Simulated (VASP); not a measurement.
Consider the following.

```yaml
crystal:
  lattice:
    - [6.50980, 0.00000, 0.00000]
    - [0.00000, 3.62848, 0.00000]
    - [0.00000, 0.00000, 4.99350]
  atoms:
    - { symbol: Ti, position: [0.67555, 0.25000, 0.37177] }
    - { symbol: Ti, position: [0.32445, 0.75000, 0.62823] }
    - { symbol: Ti, position: [0.82445, 0.75000, 0.87177] }
    - { symbol: Ti, position: [0.17555, 0.25000, 0.12823] }
    - { symbol: Si, position: [0.54400, 0.25000, 0.85522] }
    - { symbol: Si, position: [0.45600, 0.75000, 0.14478] }
    - { symbol: Si, position: [0.95600, 0.75000, 0.35522] }
    - { symbol: Si, position: [0.04400, 0.25000, 0.64478] }
```

Computed with r2SCAN meta-GGA, VASP's PBE PAW potentials (set 64) (plane waves; VASP). Settings: 400 eV cut-off, 6×10×7 Γ-centred mesh, tetrahedra with Blöchl corrections, potentials Ti_sv Si.

The job: TiSi (space group Pnma), 8 atoms, r2SCAN, static run followed by bands along high-symmetry lines (5 k-points per segment, 12 segments), 400 eV, 6×10×7 Γ-centred mesh. Roughly how much core time does it take on a busy server core?

About 20 core-minutes (one run on a shared machine, a rough figure). It had 96 irreducible k-points, 38 bands, up to 2160 plane waves and 28 electronic steps.

The structure comes from a computed database's TiSi entry (Pnma); how it stands against other phases isn't given here. It was relaxed first.
